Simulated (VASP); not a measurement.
Input:

```
AlNi
1.0
    2.89269     0.00000     0.00000
    0.00000     2.89269     0.00000
    0.00000     0.00000     2.89269
Al Ni
1 1
Cartesian
  1.44635   1.44635   1.44635
  0.00000   0.00000   0.10000
```

Method: PBE GGA, VASP's PBE PAW potentials (set 64) (plane waves; VASP). Run with 480 eV cut-off, 12×12×12 Γ-centred mesh, first-order Methfessel-Paxton smearing of 0.10 eV, potentials Al Ni.

**Question.** Predict the energy per atom (σ→0), largest force, band gap (on the k-mesh) with the smallest direct gap where there is one.

**Answer.** 
band gap (on the k-mesh): none (metal, semimetal or under 0.01 eV)
energy per atom (σ→0): -5.254 eV/atom
largest force: 0.568 eV/Å

The absolute energy has meaning only against runs of the same code, potentials and settings.

The compound is NiAl in the CsCl type structure. This cell was strained or had an atom moved on purpose. The run is not spin-polarised, so no magnetic state was tried. The electron count is odd and the run is not spin-polarised, which forces a metal.
